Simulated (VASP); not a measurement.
# YbBi2ClO4 (P1) in VASP: single point with PBE

Aim: the single point of YbBi2ClO4 with PBE.

All numbers are computed with VASP 6.6.1; they aren't measurements. Logs are shortened: lines on timing, memory, paths and dates and some standing lists are left out, and cuts for length are marked.

## 1. The cell of the first run

The typed cell holds 8 atoms: a = 3.791 Å, b = 3.926 Å, c = 9.399 Å, α = 90.05°, β = 90.44°, γ = 87.48°.

## 2. Single point, PBE, collinear spin, ferromagnetic start

INCAR reads:

```
SYSTEM = YbBi2ClO4
ALGO = Normal
EDIFF = 1E-7
ENCUT = 520
GGA = PE
ISIF = 2
ISMEAR = -1
ISPIN = 2
LASPH = .True.
LCHARG = .True.
LELF = .True.
LMAXMIX = 6
LORBIT = 11
LREAL = .False.
LVHAR = .True.
LWAVE = .False.
MAGMOM = 0 0 0 0.05 0.05 0.05 0.05 0.86
NBANDS = 56
NELM = 150
PREC = Accurate
SIGMA = 0.1
```

KPOINTS reads:

```
Automatic mesh
0
Gamma
  5 5 2
  0.5 0 0.5
```

POSCAR reads:

```
YbBi2ClO4
1.0
    3.7901240000      0.0849050000     -0.0149350000
    0.0849050000      3.9249620000     -0.0017200000
   -0.0345600000     -0.0039800000      9.3988840000
Cl Bi O Yb
1 2 4 1
Direct
    0.0028092111      1.0026971299      0.4957983346
    0.4985626890      0.5022824285      0.7255864212
    0.5076541245      0.5035303947      0.2659170353
    0.5009290763      1.0024820862      0.8448879211
    1.0014557130      0.5026348276      0.8502082521
    0.5052520021      1.0032938081      0.1466252847
    0.0047125006      0.5031390798      0.1413078310
    0.0030896832      0.0028832453      0.9957499200
```

Potentials or basis: VASP PAW PBE potentials, release 64 (Cl, Bi_d, O, Yb).

Run with:

```
> cat potpaw_PBE.64/Cl/POTCAR potpaw_PBE.64/Bi_d/POTCAR potpaw_PBE.64/O/POTCAR potpaw_PBE.64/Yb/POTCAR > POTCAR
> mpirun -np 1 vasp_std > vasp.out
```

OUTCAR:

```text
SYSTEM = YbBi2ClO4
   EDIFF = 1E-7
   ENCUT = 520
   GGA = PE
   ISIF = 2
   ISMEAR = -1
   ISPIN = 2
   LASPH = .True.
   LORBIT = 11
   LREAL = .False.
   NELM = 150
   PREC = Accurate

 ion  position               nearest neighbor table
   1  0.003  0.003  0.496-
   2  0.499  0.502  0.726-   5 2.23   5 2.23   4 2.26   4 2.26   8 3.68   8 3.68   8 3.77   8 3.77

   3  0.508  0.504  0.266-   7 2.23   7 2.23   6 2.26   6 2.26   8 3.68   8 3.68   8 3.77   8 3.77

   4  0.501  0.002  0.845-   2 2.26   2 2.26   8 2.37   8 2.37
   5  0.001  0.503  0.850-   2 2.23   2 2.23   8 2.39   8 2.39
   6  0.505  0.003  0.147-   3 2.26   3 2.26   8 2.37   8 2.37
   7  0.005  0.503  0.141-   3 2.23   3 2.23   8 2.39   8 2.39
   8  0.003  0.003  0.996-   4 2.37   6 2.37   4 2.37   6 2.37   5 2.39   5 2.39   7 2.39   7 2.39
                             2 3.68   3 3.68   2 3.68   3 3.68   2 3.77   3 3.77   3 3.77   2 3.77

  LATTYP: Found a triclinic cell.
 ALAT       =     3.7911043046
 B/A-ratio  =     1.0355506704
 C/A-ratio  =     2.4792112341
 COS(alpha) =     0.0009409904
 COS(beta)  =     0.0076249983
 COS(gamma) =     0.0440137374

  Lattice vectors:

 A1 = (  -3.7901240000,  -0.0849050000,   0.0149350000)
 A2 = (  -0.0849050000,  -3.9249620000,   0.0017200000)
 A3 = (  -0.0345600000,  -0.0039800000,   9.3988840000)

Analysis of symmetry for initial positions (statically):
=====================================================================
 Subroutine PRICEL returns:
 Original cell was already a primitive cell.

 Routine SETGRP: Setting up the symmetry group for a
 triclinic supercell.

 Subroutine GETGRP returns: Found  1 space group operations
 (whereof  1 operations were pure point group operations)
 out of a pool of  2 trial point group operations.

The static configuration has the point symmetry C_1 .

Analysis of symmetry for dynamics (positions and initial velocities):
=====================================================================
 Subroutine PRICEL returns:
 Original cell was already a primitive cell.

 Routine SETGRP: Setting up the symmetry group for a
 triclinic supercell.

 Subroutine GETGRP returns: Found  1 space group operations
 (whereof  1 operations were pure point group operations)
 out of a pool of  2 trial point group operations.

The dynamic configuration has the point symmetry C_1 .

Analysis of structural, dynamic, and magnetic symmetry:
=====================================================================
 Subroutine PRICEL returns:
 Original cell was already a primitive cell.

 Routine SETGRP: Setting up the symmetry group for a
 triclinic supercell.

 Subroutine GETGRP returns: Found  1 space group operations
 (whereof  1 operations were pure point group operations)
 out of a pool of  2 trial point group operations.

The overall configuration has the point symmetry C_1 .

 Subroutine INISYM returns: Found  1 space group operations
 (whereof  1 operations are pure point group operations),
 and found     1 'primitive' translations

----------------------------------------------------------------------------------------

                                     Primitive cell

  volume of cell :     139.7489

  direct lattice vectors                    reciprocal lattice vectors
     3.790124000  0.084905000 -0.014935000     0.263975337 -0.005709905  0.000968228
     0.084905000  3.924962000 -0.001720000    -0.005709905  0.254903092  0.000086944
    -0.034560000 -0.003980000  9.398884000     0.000418417  0.000037574  0.106397165

  length of vectors
     3.791104305  3.925880604  9.398948382     0.264038859  0.254967050  0.106397994

  position of ions in fractional coordinates (direct lattice)
     0.002809211  0.002697130  0.495798335
     0.498562689  0.502282429  0.725586421
[... 70 lines left out ...]
   k-points           NKPTS =     25   k-points in BZ     NKDIM =     25   number of bands    NBANDS=     56
   number of dos      NEDOS =    301   number of ions     NIONS =      8
   total plane-waves  NPLWV =  58800
   dimension x,y,z NGX =    28 NGY =   30 NGZ =   70
   dimension x,y,z NGXF=    56 NGYF=   60 NGZF=  140
   ions per type =               1   2   4   1
   NGX,Y,Z   is equivalent  to a cutoff of  12.28, 12.70, 12.38 a.u.
   NGXF,Y,Z  is equivalent  to a cutoff of  24.56, 25.41, 24.76 a.u.
 SYSTEM =  YbBi2ClO4
   PREC   = accura    normal or accurate (medium, high low for compatibility)
   ISTART =      0    job   : 0-new  1-cont  2-samecut
   ICHARG =      2    charge: 1-file 2-atom 10-const
   ISPIN  =      2    spin polarized calculation?
   LNONCOLLINEAR =      F non collinear calculations
   LSORBIT =      F    spin-orbit coupling
   LASPH  =      T    aspherical Exc in radial PAW
   ENCUT  =  520.0 eV  38.22 Ry    6.18 a.u.   7.05  7.30 17.48*2*pi/ulx,y,z
   NELM   =    150;   NELMIN=  2; NELMDL= -5     # of ELM steps
   EDIFF  = 0.1E-06   stopping-criterion for ELM
   LREAL  =      F    real-space projection
   EDIFFG = 0.1E-05   stopping-criterion for IOM
   NSW    =      0    number of steps for IOM
   IBRION =     -1    ionic relax: 0-MD 1-quasi-New 2-CG
   NFREE  =      0    steps in history (QN), initial steepest desc. (CG)
   ISIF   =      2    stress and relaxation
   ISYM   =      2    0-nonsym 1-usesym 2-fastsym
   POTIM  = 0.5000    time-step for ionic-motion
   TEBEG  =    0.0;   TEEND  =   0.0 temperature during run
   PSTRESS=    0.0 pullay stress
   NELECT =      85.0000    total number of electrons
   NUPDOWN=      -1.0000    fix difference up-down
   EMIN   =  10.00;   EMAX   =-10.00  energy-range for DOS
   EFERMI =   0.00;   METHOD = LEGACY
   ISMEAR =    -1;   SIGMA  =   0.10  broadening in eV -4-tet -1-fermi 0-gaus
   EFERMI_NEDOS =   21; number of points for ismear=-14 and -15
   IALGO  =     38    algorithm
   IMIX   =      4    mixing-type and parameters
     AMIX     =   0.40;   BMIX     =  1.00
     AMIX_MAG =   1.60;   BMIX_MAG =  1.00
  volume/ion in A,a.u.               =      17.47       117.88
  Fermi-wavevector in a.u.,A,eV,Ry     =   1.387070  2.621182 26.177107  1.923963
  Thomas-Fermi vector in A             =   2.511326
   LORBIT       =     11    0 simple, 1 ext, 2 COOP (PROOUT), +10 PAW based schemes
   GGA     = PE    functional components
   LHFCALC =     F    Hartree Fock is set to
   AEXX    =    0.0000 exact exchange contribution
   IVDW    =     0    specifies the selected vdW correction
   LEPSILON=     F    determine dielectric tensor
   LRPA    =     F    only Hartree local field effects (RPA)
 spin polarized calculation
  energy-cutoff  :      520.00
  volume of cell :      139.75
 maximum number of plane-waves:      3790
   NGX = 15   NGY = 15   NGZ = 35

 number of electron      84.9999984 magnetization       0.9630437

 Free energy of the ion-electron system (eV)
  ---------------------------------------------------
  ext. energy  EPLUGINS =         0.00000000
  ---------------------------------------------------
  free energy    TOTEN  =       -47.66022428 eV

  energy without entropy =      -47.50682380  energy(sigma->0) =      -47.58352404

 E-fermi :   4.0772     XC(G=0): -10.2279

 val. band max:        4.0711106100   @ k =  -0.1000  -0.4000   0.2500
 cond. band min:       4.1324313932   @ k =   0.5000   0.2000   0.2500
 fundamental gap:      0.0613207832
 Fermi energy:         4.0772223590

 spin component 1

 k-point     1 :       0.1000   -0.0000    0.2500
  band No.  band energies     occupation
      1     -47.0159      1.00000
      2     -19.1839      1.00000
      3     -19.0054      1.00000
      4     -18.9397      1.00000
      5     -18.3926      1.00000
      6     -18.3918      1.00000
[... 1357 lines left out ...]
     53      13.2939      0.00000
     54      13.3988      0.00000

 [... further k-points ...]

 spin component 2

 k-point     1 :       0.1000   -0.0000    0.2500
  band No.  band energies     occupation
      1     -46.6867      1.00000
      2     -18.9744      1.00000
      3     -18.7913      1.00000
      4     -18.7259      1.00000
      5     -18.3900      1.00000
      6     -18.3872      1.00000
[... 1357 lines left out ...]
     53      13.3222      0.00000
     54      13.4848      0.00000

 [... further k-points ...]

 [bands above 54 left out]

------------------------ aborting loop because EDIFF is reached ----------------------------------------

  FORCE on cell =-STRESS in cart. coord.  units (eV):
  Direction    XX          YY          ZZ          XY          YZ          ZX
  --------------------------------------------------------------------------------------
  -------------------------------------------------------------------------------------
  Total        1.9572348     -0.1734864     -1.4844989     -2.7394892      0.0021269      0.0692574
  in kB       22.4390882     -1.9889671    -17.0193182    -31.4073910      0.0243839      0.7940148
  external PRESSURE =       1.1436010 kB  Pullay stress =       0.0000000 kB

 VOLUME and BASIS-vectors are now :
 -----------------------------------------------------------------------------
  energy-cutoff  :      520.00
  volume of cell :      139.75
      direct lattice vectors                 reciprocal lattice vectors
     3.790124000  0.084905000 -0.014935000     0.263975337 -0.005709905  0.000968228
     0.084905000  3.924962000 -0.001720000    -0.005709905  0.254903092  0.000086944
    -0.034560000 -0.003980000  9.398884000     0.000418417  0.000037574  0.106397165

 POSITION                                       TOTAL-FORCE (eV/Angst)
 -----------------------------------------------------------------------------------
     -0.00626      0.00885      4.65990         0.000351      0.000110     -0.000192
      1.90718      2.01088      6.81139        -0.000045      0.000132     -0.061144
      1.95763      2.01838      2.49088        -0.000475     -0.000144      0.061423
      1.86959      0.04891      7.93352        -0.000435      0.000199     -0.008454
      0.01881      1.96956      7.99012        -0.000530     -0.000367      0.003764
      1.91018      0.05524      1.37056         0.000483     -0.000489      0.008982
      0.05570      1.97464      1.32720         0.001095     -0.000164     -0.003958
     -0.02246      0.00762      9.35889        -0.000444      0.000724     -0.000420
 -----------------------------------------------------------------------------------
    total drift:                                0.000409      0.001212     -0.001354

  FREE ENERGIE OF THE ION-ELECTRON SYSTEM (eV)
  ---------------------------------------------------
  free  energy   TOTEN  =       -47.6602242816 eV

  energy  without entropy=      -47.5068238021  energy(sigma->0) =      -47.58352404

 total charge

# of ion       s       p       d       f       tot
--------------------------------------------------
    1        1.598   3.509   0.000   0.000   5.107
    2        1.598   0.946  10.022   0.000  12.566
    3        1.598   0.946  10.022   0.000  12.566
    4        1.570   3.436   0.000   0.000   5.005
    5        1.572   3.438   0.000   0.000   5.010
    6        1.570   3.436   0.000   0.000   5.005
    7        1.572   3.438   0.000   0.000   5.010
    8        2.128   6.071   0.474  13.248  21.920
--------------------------------------------------
tot         13.204  25.219  20.519  13.248  72.190

 magnetization (x)

# of ion       s       p       d       f       tot
--------------------------------------------------
    1        0.000   0.003   0.000   0.000   0.003
    2        0.001  -0.002   0.000   0.000  -0.001
    3        0.001  -0.002   0.000   0.000  -0.001
    4        0.001   0.044   0.000   0.000   0.045
    5        0.001   0.038   0.000   0.000   0.039
    6        0.001   0.044   0.000   0.000   0.045
    7        0.001   0.038   0.000   0.000   0.039
    8       -0.000  -0.009  -0.001   0.767   0.757
--------------------------------------------------
tot          0.006   0.153  -0.001   0.767   0.926
```

It took 32 min on 1 thread of Intel Xeon 6975P-C (Granite Rapids), shared host; peak memory 0.51 GiB.

Results:

```yaml
Free_energy: -47.6602 eV
Pressure: 0.1 GPa
Largest_force: 0.061 eV/Å
Band_gap_on_the_k_mesh: zero (filled and empty bands overlap)
Net_moment: 0.96 μB per cell
Site_moments: Cl +0.00; Bi -0.00; O +0.04; Yb +0.76 μB
Valence_electrons_inside_the_program's_atomic_spheres: Cl 5.11; Bi 12.57; O 5.00, 5.01 (each value once); Yb 21.92
```

Forces on the atoms (eV/Å):
```
Cl   0.000  0.000  0.000
Bi   0.000  0.000 -0.061
Bi   0.000  0.000  0.061
O    0.000  0.000 -0.008
O   -0.001  0.000  0.004
O    0.000  0.000  0.009
O    0.001  0.000 -0.004
Yb   0.000  0.001  0.000
```

Levels at points of the mesh, in eV from the Fermi level:
Spin up:
| k point | band 39 | band 40 | band 41 | band 42 | band 43 | band 44 | band 45 | band 46 | band 47 | band 48 |
| --- | --- | --- | --- | --- | --- | --- | --- | --- | --- | --- |
| (0.10, 0.00, 0.25) | -0.97 | -0.83 | -0.67 | -0.53 | -0.47 | 1.84 | 3.17 | 5.04 | 5.20 | 5.34 |
Spin down:
```
           k point  band 38  band 39  band 40  band 41  band 42  band 43  band 44  band 45  band 46  band 47
(0.10, 0.00, 0.25)    -0.62    -0.60    -0.16    -0.09    -0.06     0.08     1.85     3.17     5.05     5.22
```

Caveat: spin-orbit coupling is left out, which moves the levels of the heavy elements; without U or exact exchange the f levels are misplaced, which can shift volumes. With open d or f shells a metallic result of PBE can be an artefact of self-interaction; +U or a hybrid may open a gap.
